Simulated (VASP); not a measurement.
# AgGeI3 with PBE: from relaxation to properties, part 2 of 5

Aim: relax AgGeI3, then compute properties on the relaxed cell. The cell is invented: it takes the structure of a Materials Project entry for CsGeBr3 (space group 160 there), with some of its atoms replaced by other elements, volume scaled by an estimate. It may not be a known or stable phase. Left out of this account: 1 further run (dielectric: a response that the mesh can't converge at so small a gap).

VASP 6.6.1; PBE; plane waves and PAW (I, Ag, Ge_d); invented cell.

So far: The starting structure; Rough relaxation of the start cell; Relaxing cell and atoms (PBE).

### 4. Second relaxation

The basis stayed that of the start cell while the cell moved. A rerun from the cell reached resets it; the error of the finite cutoff stays.

INCAR reads:

```
SYSTEM = AgGeI3
PREC = Accurate
ENCUT = 410
EDIFF = 1E-06
NELM = 100
ISMEAR = -1
SIGMA = 0.05
LREAL = .FALSE.
ALGO = Normal
GGA = PE
NBANDS = 29
LORBIT = 11
LWAVE = .FALSE.
LCHARG = .FALSE.
KPAR = 2
IBRION = 2
NSW = 60
ISIF = 3
EDIFFG = -0.01
```

POSCAR reads:

```
AgGeI3
1.0
    4.3662874811      2.5208768941      3.9502801021
   -4.3662874811      2.5208768941      3.9502801021
    0.0000000000     -5.0417537882      3.9502801021
I Ag Ge
3 1 1
Direct
    0.0940324862      0.5546694050      0.5546694047
    0.5546694047      0.5546694047      0.0940324866
    0.5546694050      0.0940324862      0.5546694047
    0.7870118265      0.7870118265      0.7870118265
    0.5276168777      0.5276168777      0.5276168777
```

KPOINTS reads:

```
Automatic mesh
0
Gamma
4 4 4
0 0 0
```

PAW data sets: I, Ag and Ge_d (PBE family, release 64).

On the command line:

```sh
mpirun -np 2 vasp_std
```

What it wrote:

```text
[... set-up lines as in an earlier step ...]
 entering main loop
       N       E                     dE             d eps       ncg     rms          rms(c)
DAV:   1     0.313463871270E+03    0.31346E+03   -0.17520E+04   896   0.152E+03
DAV:   2     0.248867001203E+02   -0.28858E+03   -0.27799E+03   909   0.381E+02
DAV:   3    -0.115177781219E+02   -0.36404E+02   -0.36016E+02   920   0.111E+02
DAV:   4    -0.130211470434E+02   -0.15034E+01   -0.14998E+01   885   0.275E+01
DAV:   5    -0.130939607178E+02   -0.72814E-01   -0.72810E-01  1055   0.579E+00    0.638E+00
DAV:   6    -0.127164072422E+02    0.37755E+00   -0.80417E-01   849   0.119E+01    0.479E+00
DAV:   7    -0.127136663318E+02    0.27409E-02   -0.59624E-01   839   0.343E+00    0.235E+00
DAV:   8    -0.127105169241E+02    0.31494E-02   -0.38079E-02   849   0.172E+00    0.102E+00
DAV:   9    -0.127111533785E+02   -0.63645E-03   -0.69562E-03   839   0.807E-01    0.213E-01
DAV:  10    -0.127111628685E+02   -0.94900E-05   -0.12210E-03   835   0.320E-01    0.718E-02
DAV:  11    -0.127113147424E+02   -0.15187E-03   -0.60319E-04   814   0.181E-01    0.681E-02
DAV:  12    -0.127112867615E+02    0.27981E-04   -0.14357E-04   867   0.114E-01    0.372E-02
DAV:  13    -0.127112996291E+02   -0.12868E-04   -0.26895E-05   794   0.378E-02    0.998E-03
DAV:  14    -0.127112983866E+02    0.12424E-05   -0.47175E-06   770   0.237E-02    0.211E-03
DAV:  15    -0.127112985089E+02   -0.12224E-06   -0.15771E-06   498   0.765E-03
   1 F= -.12711299E+02 E0= -.12711256E+02  d E =-.127113E+02
 curvature:   0.00 expect dE= 0.000E+00 dE for cont linesearch  0.000E+00
 trial: gam= 0.00000 g(F)=  0.353E-04 g(S)=  0.120E-03 ort = 0.000E+00 (trialstep = 0.100E+01)
 search vector abs. value=  0.156E-03
 bond charge predicted
       N       E                     dE             d eps       ncg     rms          rms(c)
DAV:   1    -0.127126321917E+02   -0.13338E-02   -0.26227E-02   890   0.152E+00    0.240E-01
DAV:   2    -0.127115969922E+02    0.10352E-02   -0.32582E-03   829   0.636E-01    0.873E-02
DAV:   3    -0.127114429211E+02    0.15407E-03   -0.42578E-04   962   0.127E-01    0.531E-02
DAV:   4    -0.127113941800E+02    0.48741E-04   -0.95818E-05   856   0.100E-01    0.181E-02
DAV:   5    -0.127113903999E+02    0.37801E-05   -0.22423E-05   804   0.490E-02    0.163E-02
DAV:   6    -0.127113898252E+02    0.57469E-06   -0.13857E-06   550   0.757E-03
   2 F= -.12711390E+02 E0= -.12711349E+02  d E =-.913163E-04
[...]
3 F= -.12711386E+02 E0= -.12711345E+02  d E =-.870940E-04
[...]
4 F= -.12711388E+02 E0= -.12711348E+02  d E =-.897344E-04
 curvature:  -0.02 expect dE=-0.962E-06 dE for cont linesearch -0.268E-06
 ZBRENT: accuracy reached
 trial: gam=-0.00672 g(F)=  0.171E-04 g(S)=  0.241E-04 ort = 0.423E-04 (trialstep = 0.995E+00)
 search vector abs. value=  0.407E-04
 bond charge predicted
       N       E                     dE             d eps       ncg     rms          rms(c)
DAV:   1    -0.127114946305E+02   -0.10590E-03   -0.50777E-03   868   0.413E-01    0.549E-02
DAV:   2    -0.127114456166E+02    0.49014E-04   -0.15658E-04   874   0.125E-01    0.262E-02
DAV:   3    -0.127114278984E+02    0.17718E-04   -0.24128E-05  1076   0.369E-02    0.115E-02
DAV:   4    -0.127114244563E+02    0.34420E-05   -0.64017E-06   946   0.193E-02    0.441E-03
DAV:   5    -0.127114243519E+02    0.10444E-06   -0.91646E-07   454   0.885E-03
   5 F= -.12711424E+02 E0= -.12711384E+02  d E =-.361086E-04
 ZBRENT: can't locate minimum, use default step
 trial-energy change:   -0.000036  1 .order   -0.000037   -0.000041   -0.000033
 step:   3.9793(harm=  4.9393)  dis= 0.00119  next Energy=   -12.711489 (dE=-0.101E-03)
 reached required accuracy - stopping structural energy minimisation
```

Wall time 75 s (2 MPI ranks of AMD EPYC 7R43, shared host); peak memory 0.55 GiB; 2.5 min of CPU time.

From OUTCAR (step 4):

```text
  LATTYP: Found a trigonal (rhomboedric) cell.
 ALAT       =     6.4049980147
 COS(alpha) =     0.0705700776

The static configuration has the point symmetry C_3v.

 Found     13 irreducible k-points:

   ENCUT  =  410.0 eV  30.13 Ry    5.49 a.u.  10.57 10.57 10.57*2*pi/ulx,y,z

   NELECT =      46.0000    total number of electrons

 E-fermi :   0.1626

 k-point     1 :       0.0000    0.0000    0.0000
  band No.  band energies     occupation
    ...
     19      -1.3810      2.00000
     20      -0.9891      2.00000
     21      -0.7879      2.00000
     22      -0.5143      2.00000
     23      -0.5143      2.00000
     24       2.4129      0.00000
     25       3.9362      0.00000
     26       4.4168      0.00000
     27       4.4168      0.00000
     28       5.3427      0.00000
    ...

 k-point     2 :       0.2500   -0.0000   -0.0000
  band No.  band energies     occupation
    ...
     19      -1.3715      2.00000
     20      -1.0169      2.00000
     21      -0.9490      2.00000
     22      -0.7338      2.00000
     23      -0.5316      2.00000
     24       2.7725      0.00000
     25       3.3390      0.00000
     26       4.1811      0.00000
     27       4.4459      0.00000
     28       5.1913      0.00000
    ...

  Total       -0.0101264     -0.0101264      0.0381370      0.0000000      0.0000000      0.0000000
  in kB       -0.0620687     -0.0620687      0.2337573      0.0000000      0.0000000      0.0000000
  external PRESSURE =       0.0365400 kB  Pullay stress =       0.0000000 kB

  energy-cutoff  :      410.00
  volume of cell :      261.39
      direct lattice vectors                 reciprocal lattice vectors
     4.367738156  2.521714441  3.955376986     0.114475727  0.066092601  0.084273467
    -4.367738156  2.521714441  3.955376986    -0.114475727  0.066092601  0.084273467
     0.000000000 -5.043428882  3.955376986     0.000000000 -0.132185202  0.084273467

 POSITION                                       TOTAL-FORCE (eV/Angst)
 -----------------------------------------------------------------------------------
     -2.01271     -1.16204      4.76000        -0.003503     -0.002022      0.004503
      0.00000      2.32408      4.76000         0.000000      0.004044      0.004503
      2.01271     -1.16204      4.76000         0.003503     -0.002022      0.004503
      0.00000      0.00000      9.33783         0.000000      0.000000     -0.009788
      0.00000      0.00000      6.26108         0.000000      0.000000     -0.003720
 -----------------------------------------------------------------------------------
    total drift:                                0.000000     -0.000003     -0.000833

  FREE ENERGIE OF THE ION-ELECTRON SYSTEM (eV)
  ---------------------------------------------------
  free  energy   TOTEN  =       -12.7114243519 eV

  energy  without entropy=      -12.7113442130  energy(sigma->0) =      -12.71138428

 reached required accuracy - stopping structural energy minimisation

 total charge
# of ion       s       p       d       tot
------------------------------------------
    1        1.510   2.755   0.018   4.284
    2        1.510   2.755   0.018   4.284
    3        1.510   2.755   0.018   4.284
    4        0.305   0.184   9.284   9.772
    5        1.334   0.721  10.010  12.064
--------------------------------------------------
tot          6.170   9.171  19.348  34.689

[... 3 parts as in an earlier step ...]

[... 7 further parts left out ...]
```

CONTCAR:

```
AgGeI3
   1.00000000000000
     4.3677381559263377    2.5217144412442956    3.9553769860932531
    -4.3677381559263377    2.5217144412442956    3.9553769860932531
     0.0000000000000000   -5.0434288824885911    3.9553769860932531
  I               Ag              Ge
     3     1     1
Direct
     0.0939334019082606    0.5547459791479998    0.5547459788480013
     0.5547459788480013    0.5547459788480013    0.0939334023082609
     0.5547459791479998    0.0939334019082606    0.5547459788480013
     0.7869315497628292    0.7869315497628292    0.7869315497628292
     0.5276430904329045    0.5276430904329045    0.5276430904329045
```

The gap is read on the k-mesh alone, so it is an upper bound where the band edges lie off the mesh. The run keeps the 6 symmetry operations of its start, so it cannot find a distortion of lower symmetry.

The steps of the relaxation:

```
step  energy less that of the first step (eV)  largest force (eV/Å)  pressure (GPa)  volume (Å³)
   1                                   0.0000                0.0129            0.04       260.88
   2                                  -0.0001                0.0109           -0.02       261.34
   3                                  -0.0001                0.0128            0.00       261.31
   4                                  -0.0001                0.0104            0.01       261.33
   5                                  -0.0001                0.0098            0.00       261.39
```

```
conventional cell, symmetrised  before   after  change
                         a (Å)   8.733   8.735  +0.0 %
                         b (Å)   8.733   8.735  +0.0 %
                         c (Å)  11.851  11.866  +0.1 %
              volume (Å³/atom)   52.18   52.28  +0.2 %
```

The relaxed structure:

```cif
data_structure
_symmetry_space_group_name_H-M 'P 1'
_symmetry_Int_Tables_number 1
_cell_length_a 6.4095
_cell_length_b 6.4095
_cell_length_c 6.4095
_cell_angle_alpha 85.914
_cell_angle_beta 85.914
_cell_angle_gamma 85.914
_cell_volume 261.39
loop_
_atom_site_label
_atom_site_type_symbol
_atom_site_fract_x
_atom_site_fract_y
_atom_site_fract_z
_atom_site_occupancy
I1 I 0.09393 0.55475 0.55475 1
I2 I 0.55475 0.55475 0.09393 1
I3 I 0.55475 0.09393 0.55475 1
Ag4 Ag 0.78693 0.78693 0.78693 1
Ge5 Ge 0.52764 0.52764 0.52764 1
```

Numbers from this step:

```
electrons                       : 46
bands                           : 29
irreducible k-points            : 13
symmetry operations             : 6
free energy (TOTEN)             : -12.71 eV
Fermi energy                    : 0.1626 eV
pressure                        : 0.003654 GPa
metallic                        : no
valence top at k                : 0.5, 0.5, 0.5
conduction bottom at k          : 0.5, 0.5, 0.5
least direct gap at k           : 0.5, 0.5, 0.5
SCF cycles over all ionic steps : 32
gap on the k-mesh               : 0.5986 eV
least direct gap on the k-mesh  : 0.5986 eV
```

It ends with a largest force of 0.010 eV/Å and a pressure of 0.00 GPa.

### 5. Density, ELF and potential (PBE)

The relaxed cell gets a fresh self-consistent run, on a basis set for its own volume, to fix the density and to check the remaining stress.

INCAR: that of step 4 with these lines changed.

```diff
@@ -13,7 +13,5 @@
 LWAVE = .FALSE.
-LCHARG = .FALSE.
-KPAR = 2
-IBRION = 2
-NSW = 60
-ISIF = 3
-EDIFFG = -0.01
+LCHARG = .TRUE.
+ISIF = 2
+LELF = .TRUE.
+LVHAR = .TRUE.
```

POSCAR reads:

```
AgGeI3
1.0
    4.3677381559      2.5217144412      3.9553769861
   -4.3677381559      2.5217144412      3.9553769861
    0.0000000000     -5.0434288825      3.9553769861
I Ag Ge
3 1 1
Direct
    0.0939334019      0.5547459791      0.5547459788
    0.5547459788      0.5547459788      0.0939334023
    0.5547459791      0.0939334019      0.5547459788
    0.7869315498      0.7869315498      0.7869315498
    0.5276430904      0.5276430904      0.5276430904
```

KPOINTS is that of step 4.

On the command line:

```sh
mpirun -np 2 vasp_std
```

What it wrote:

```text
[banner, memory and clock lines left out]
running    2 mpi-ranks, on    1 nodes
 distrk:  each k-point on    2 cores,    1 groups
 distr:  one band on    1 cores,    2 groups

 POSCAR found type information on POSCAR I AgGe
 POSCAR found :  3 types and       5 ions
 LDA part: xc-table for (Slater+PW92), standard interpolation
|                                                                             |
|           W    W    AA    RRRRR   N    N  II  N    N   GGGG   !!!           |
|           W    W   A  A   R    R  NN   N  II  NN   N  G    G  !!!           |
|           W    W  A    A  R    R  N N  N  II  N N  N  G       !!!           |
|           W WW W  AAAAAA  RRRRR   N  N N  II  N  N N  G  GGG   !            |
|           WW  WW  A    A  R   R   N   NN  II  N   NN  G    G                |
|           W    W  A    A  R    R  N    N  II  N    N   GGGG   !!!           |
|                                                                             |
|     The number of bands has been changed from the values supplied in        |
|     The orbitals not found in the WAVECAR file will be initialized with     |
|     random numbers, which is usually adequate. For correlated               |
|     calculations, however, you should redo the groundstate calculation.     |
|     I found NBANDS = 29. Now, NBANDS = 30.                                  |
|                                                                             |

 POSCAR, INCAR and KPOINTS ok, starting setup
 FFT: planning ... GRIDC
 FFT: planning ... GRID_SOFT
 FFT: planning ... GRID
 WAVECAR not read
 entering main loop
       N       E                     dE             d eps       ncg     rms          rms(c)
DAV:   1     0.314044057869E+03    0.31404E+03   -0.17149E+04   902   0.144E+03
DAV:   2     0.259816195912E+02   -0.28806E+03   -0.27664E+03   926   0.364E+02
DAV:   3    -0.114119121887E+02   -0.37394E+02   -0.37064E+02   938   0.110E+02
DAV:   4    -0.130172280358E+02   -0.16053E+01   -0.16024E+01   936   0.272E+01
DAV:   5    -0.130953263026E+02   -0.78098E-01   -0.78094E-01  1098   0.590E+00    0.636E+00
DAV:   6    -0.127170943582E+02    0.37823E+00   -0.78540E-01   894   0.116E+01    0.478E+00
DAV:   7    -0.127138258386E+02    0.32685E-02   -0.58473E-01   876   0.331E+00    0.233E+00
DAV:   8    -0.127108253680E+02    0.30005E-02   -0.36844E-02   894   0.161E+00    0.100E+00
DAV:   9    -0.127114709679E+02   -0.64560E-03   -0.67452E-03   900   0.773E-01    0.205E-01
DAV:  10    -0.127115018940E+02   -0.30926E-04   -0.11053E-03   876   0.300E-01    0.732E-02
DAV:  11    -0.127116548236E+02   -0.15293E-03   -0.56131E-04   828   0.169E-01    0.661E-02
DAV:  12    -0.127116293042E+02    0.25519E-04   -0.12900E-04   932   0.106E-01    0.370E-02
DAV:  13    -0.127116399223E+02   -0.10618E-04   -0.23618E-05   840   0.333E-02    0.941E-03
DAV:  14    -0.127116389017E+02    0.10206E-05   -0.39623E-06   814   0.209E-02    0.190E-03
DAV:  15    -0.127116390288E+02   -0.12707E-06   -0.12636E-06   550   0.658E-03
   1 F= -.12711639E+02 E0= -.12711599E+02  d E =-.801587E-04
```

The job ended after 35 s (2 MPI ranks; peak memory 0.39 GiB; 69 s of CPU time).

From OUTCAR (step 5):

```text
   k-points           NKPTS =     13   k-points in BZ     NKDIM =     13   number of bands    NBANDS=     30

   ENCUT  =  410.0 eV  30.13 Ry    5.49 a.u.  10.58 10.58 10.58*2*pi/ulx,y,z

   NELECT =      46.0000    total number of electrons

 E-fermi :   0.1627

 k-point     1 :       0.0000    0.0000    0.0000
  band No.  band energies     occupation
    ...
     19      -1.3809      2.00000
     20      -0.9890      2.00000
     21      -0.7878      2.00000
     22      -0.5143      2.00000
     23      -0.5143      2.00000
     24       2.4129      0.00000
     25       3.9362      0.00000
     26       4.4168      0.00000
     27       4.4168      0.00000
     28       5.3428      0.00000
    ...

  Total       -0.0001435     -0.0001435      0.0468218      0.0000000     -0.0000000      0.0000000
  in kB       -0.0008798     -0.0008798      0.2869900      0.0000000     -0.0000000      0.0000000
  external PRESSURE =       0.0950768 kB  Pullay stress =       0.0000000 kB

 POSITION                                       TOTAL-FORCE (eV/Angst)
 -----------------------------------------------------------------------------------
     -2.01271     -1.16204      4.76000        -0.003345     -0.001931      0.004576
      0.00000      2.32408      4.76000         0.000000      0.003863      0.004576
      2.01271     -1.16204      4.76000         0.003345     -0.001931      0.004576
      0.00000     -0.00000      9.33783         0.000000      0.000000     -0.009751
      0.00000     -0.00000      6.26108         0.000000      0.000000     -0.003977
 -----------------------------------------------------------------------------------
    total drift:                               -0.000000     -0.000003     -0.000830

  FREE ENERGIE OF THE ION-ELECTRON SYSTEM (eV)
  ---------------------------------------------------
  free  energy   TOTEN  =       -12.7116390288 eV

  energy  without entropy=      -12.7115588701  energy(sigma->0) =      -12.71159895

[... 5 parts as in an earlier step ...]

[... 10 further parts left out ...]
```

Numbers from this step:

```yaml
scf_cycles: 15
bands: 30
fermi_energy: 0.1627 eV
pressure: 0.009508 GPa
```

Valence electrons inside each PAW sphere by angular momentum. Sphere charges, by row:

```
atom  s (e)  p (e)  d (e)  tot (e)
  I1   1.51  2.755  0.018    4.284
  I2   1.51  2.755  0.018    4.284
  I3   1.51  2.755  0.018    4.284
 Ag4  0.305  0.184  9.284    9.772
 Ge5  1.334  0.721  10.01    12.06
```

ELF in the ac plane of the cell as run, not the conventional one, at fractional y = 0.528, with atoms of I and Ge within 0.2 Å of it. It is the smooth field of the valence electrons, not physical close to the nuclei.

Values, 9 rows by 16 columns, each cell a mean:
```
0.06 0.09 0.06 0.02 0.09 0.36 0.63 0.76 0.78 0.76 0.72 0.60 0.38 0.16 0.07 0.05
0.49 0.62 0.59 0.39 0.14 0.05 0.08 0.16 0.21 0.22 0.19 0.14 0.11 0.10 0.12 0.27
0.85 0.88 0.87 0.81 0.58 0.28 0.28 0.40 0.48 0.48 0.40 0.20 0.10 0.14 0.38 0.71
0.80 0.69 0.72 0.81 0.76 0.54 0.45 0.41 0.40 0.47 0.60 0.52 0.18 0.20 0.62 0.82
0.87 0.80 0.78 0.81 0.74 0.51 0.40 0.33 0.32 0.34 0.51 0.49 0.19 0.16 0.62 0.85
0.86 0.88 0.85 0.72 0.43 0.21 0.25 0.38 0.46 0.48 0.43 0.29 0.09 0.05 0.31 0.72
0.39 0.48 0.35 0.15 0.08 0.24 0.53 0.70 0.76 0.77 0.73 0.61 0.38 0.12 0.03 0.14
0.01 0.02 0.02 0.05 0.32 0.71 0.86 0.85 0.72 0.70 0.84 0.87 0.79 0.51 0.13 0.01
0.01 0.00 0.01 0.09 0.46 0.79 0.90 0.89 0.78 0.72 0.83 0.87 0.78 0.50 0.16 0.03
```
Columns run along a (6.4 Å), rows up along c (6.4 Å). Atoms in or near the plane, at fractional coordinates: I at (0.09, 0.55), I at (0.55, 0.09), Ge at (0.53, 0.53).

Electrostatic potential energy in the ac plane of the cell as run, not the conventional one, at fractional y = 0.528, with atoms of I and Ge within 0.2 Å of it. With pseudopotentials it is smooth inside the atoms' cores, unlike the true potential.

Ten even steps from '0' (-89 eV) to '9' (6 eV), each cell a mean:
```
999999998767899999
999999999999999999
999999999999999999
999999999999999999
888999999999999999
533689997778999998
100279975446999996
100169964335899996
310379974335899998
755789986557999999
999999998889999999
999999999999999999
999999998778999999
999999985224899999
999999972000599999
999999972000489999
999999985212699999
```
Columns run along a (6.4 Å; values clipped at the 3rd and 97th percentile), rows up along c (6.4 Å). Atoms in or near the plane, at fractional coordinates: I at (0.09, 0.55), I at (0.55, 0.09), Ge at (0.53, 0.53).

Valence density in the ac plane of the cell as run, not the conventional one, at fractional y = 0.528, with atoms of I and Ge within 0.2 Å of it. It is the smooth field of the valence electrons, not physical close to the nuclei.

Values in e/Å³, 9 rows by 16 columns, each cell a mean:
```
 0  0  0  0  0  0  0  0  0  0  0  0  0  0  0  0
 0  0  0  0  0  0  0  0  0  0  0  0  0  0  0  0
 0  1  1  0  0  0  0  0  0  0  0  0  0  0  0  0
 1  0  0  1  0  0  1  4  8  5  1  0  0  0  0  1
 1  0  0  1  0  0  1  5 11  8  2  0  0  0  0  0
 0  0  0  0  0  0  0  0  1  1  0  0  0  0  0  0
 0  0  0  0  0  0  0  0  1  1  0  0  0  0  0  0
 0  0  0  0  0  0  0  1  0  0  1  0  0  0  0  0
 0  0  0  0  0  0  0  1  0  0  1  1  0  0  0  0
```
Columns run along a (6.4 Å), rows up along c (6.4 Å). Atoms in or near the plane, at fractional coordinates: I at (0.09, 0.55), I at (0.55, 0.09), Ge at (0.53, 0.53).

In this run the pressure is 0.01 GPa, small enough to go on.

(Continued in part 3 of 5.)

[Lines on the potential files, build, host, timing and source positions are cut from VASP's logs without a mark.]

[Logs are printed without paths, hosts, clocks, repeated set-up lines and the standing remarks that a program may print on its own settings, such as how far it seeks lower states.]

[Hosts, paths, dates, database ids (printed as entryN), source tags and the programs' standing remarks are cut or masked in the printed files.]

[A measured line is paired with the nearest computed mode of its activity, which favours agreement.]

[In band tables of VASP the shares of atoms and orbitals are scaled to a sum of 1 inside the atoms' spheres.]
